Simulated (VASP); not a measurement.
Calculation: LDA (Ceperley-Alder, Perdew-Zunger), VASP's LDA PAW potentials (set 64) (plane waves; VASP).

VASP input:

KPOINTS:
```
Automatic mesh
0
Gamma
7 7 4
0 0 0
```

POSCAR:
```
La2O3
1.0
  1.9411732974  -3.3622106910   0.0000000000
  1.9411732974   3.3622106910   0.0000000000
  0.0000000000   0.0000000000   5.9494922022
La O
2 3
Cart
  1.9411732974   1.1207391385   1.4509913679
  1.9411732974  -1.1207391385   4.4985008343
  0.0000000000   0.0000000000   5.9494922022
  1.9411732974   1.1207391385   3.8473916514
  1.9411732974  -1.1207391385   2.1021005508
```

KPOINTS_OPT:
```
k-points along high-symmetry lines
11
Line-mode
Reciprocal
  0.000000   0.000000   0.000000 ! GAMMA
  0.500000   0.000000   0.000000 ! M

  0.500000   0.000000   0.000000 ! M
  0.333333   0.333333   0.000000 ! K

  0.333333   0.333333   0.000000 ! K
  0.000000   0.000000   0.000000 ! GAMMA

  0.000000   0.000000   0.000000 ! GAMMA
  0.000000   0.000000   0.500000 ! A

  0.000000   0.000000   0.500000 ! A
  0.500000   0.000000   0.500000 ! L

  0.500000   0.000000   0.500000 ! L
  0.333333   0.333333   0.500000 ! H

  0.333333   0.333333   0.500000 ! H
  0.000000   0.000000   0.500000 ! A

  0.500000   0.000000   0.500000 ! L
  0.500000   0.000000   0.000000 ! M

  0.333333   0.333333   0.500000 ! H
  0.333333   0.333333   0.000000 ! K
```

### INCAR
```
SYSTEM  =  La2O3
PREC  =  Accurate; ENCUT  =  520; LREAL  =  .FALSE.
LASPH  =  .TRUE.
EDIFF  =  1E-7; NELM  =  100; ALGO  =  Normal
LMAXMIX  =  6
ISMEAR  =  0; SIGMA  =  0.05
ISIF  =  2
LWAVE  =  .TRUE.; LCHARG  =  .FALSE.; LORBIT  =  11
```

POTCAR, in this order: La O (LDA.64 set). Program: vasp_std.

Output of the run:

**OSZICAR**
```
       N       E                     dE             d eps       ncg     rms          rms(c)
DAV:   1     0.457538351122E+03    0.45754E+03   -0.15697E+04  1368   0.261E+03
DAV:   2     0.895570708513E+02   -0.36798E+03   -0.36259E+03  1944   0.411E+02
DAV:   3    -0.326189095542E+02   -0.12218E+03   -0.12106E+03  2504   0.221E+02
DAV:   4    -0.505069744882E+02   -0.17888E+02   -0.17879E+02  2344   0.926E+01
DAV:   5    -0.514997788088E+02   -0.99280E+00   -0.99238E+00  2520   0.259E+01    0.148E+01
DAV:   6    -0.461562512478E+02    0.53435E+01   -0.48934E+01  2056   0.440E+01    0.775E+00
DAV:   7    -0.459965675078E+02    0.15968E+00   -0.53773E+00  2568   0.246E+01    0.362E+00
DAV:   8    -0.459148463436E+02    0.81721E-01   -0.53723E-01  2328   0.627E+00    0.126E+00
DAV:   9    -0.458969305128E+02    0.17916E-01   -0.74695E-02  2352   0.231E+00    0.371E-01
DAV:  10    -0.458975324920E+02   -0.60198E-03   -0.28874E-02  2296   0.123E+00    0.181E-01
DAV:  11    -0.458976481474E+02   -0.11566E-03   -0.71516E-03  2480   0.678E-01    0.109E-01
DAV:  12    -0.458976111160E+02    0.37031E-04   -0.16228E-03  2416   0.280E-01    0.383E-02
DAV:  13    -0.458976085168E+02    0.25992E-05   -0.54258E-04  2280   0.164E-01    0.224E-02
DAV:  14    -0.458976009139E+02    0.76029E-05   -0.82034E-05  2424   0.886E-02    0.386E-03
DAV:  15    -0.458976014434E+02   -0.52947E-06   -0.47288E-06  2216   0.189E-02    0.226E-03
DAV:  16    -0.458976014213E+02    0.22092E-07   -0.51348E-07  1768   0.641E-03
   1 F= -.45897601E+02 E0= -.45897601E+02  d E =-.161849E-14
       N       E                     dE             ncg
       N       E                     dE             ncg
       N       E                     dE             ncg
       N       E                     dE             ncg
```

### OUTCAR
```
------------------------ aborting loop because EDIFF is reached ----------------------------------------
  FORCE on cell =-STRESS in cart. coord.  units (eV):
  Direction    XX          YY          ZZ          XY          YZ          ZX
  --------------------------------------------------------------------------------------
  Total        0.0227342      0.0227342     -0.0042577      0.0000000      0.0000000      0.0000000
  in kB        0.4690206      0.4690206     -0.0878395      0.0000000      0.0000000      0.0000000
  external PRESSURE =       0.2834005 kB  Pullay stress =       0.0000000 kB
  volume of cell :       77.66
      direct lattice vectors                 reciprocal lattice vectors
     1.941173297 -3.362210691  0.000000000     0.257576179 -0.148711680  0.000000000
     1.941173297  3.362210691  0.000000000     0.257576179  0.148711680  0.000000000
     0.000000000  0.000000000  5.949492202     0.000000000  0.000000000  0.168081572
 POSITION                                       TOTAL-FORCE (eV/Angst)
 -----------------------------------------------------------------------------------
      1.94117      1.12074      1.45099         0.000000     -0.000000     -0.005414
      1.94117     -1.12074      4.49850         0.000000      0.000000      0.005414
      0.00000      0.00000      0.00000        -0.000000      0.000000      0.000000
      1.94117      1.12074      3.84739        -0.000000     -0.000000     -0.002738
      1.94117     -1.12074      2.10210         0.000000      0.000000      0.002738
 -----------------------------------------------------------------------------------
    total drift:                               -0.000000      0.000000      0.000000
  FREE ENERGIE OF THE ION-ELECTRON SYSTEM (eV)
  ---------------------------------------------------
  free  energy   TOTEN  =       -45.8976014213 eV

  energy  without entropy=      -45.8976014213  energy(sigma->0) =      -45.89760142

 total charge

# of ion       s       p       d       f       tot
--------------------------------------------------
    1        2.039   5.690   0.693   0.273   8.695
    2        2.039   5.690   0.693   0.273   8.695
    3        1.546   3.381   0.000   0.000   4.927
    4        1.562   3.460   0.000   0.000   5.022
    5        1.562   3.460   0.000   0.000   5.022
--------------------------------------------------
tot          8.750  21.681   1.386   0.546  32.362
```
(Selected blocks of OUTCAR.)

The compound is La2O3 in the a-type structure. It was relaxed first, which changed the volume by -6 %.
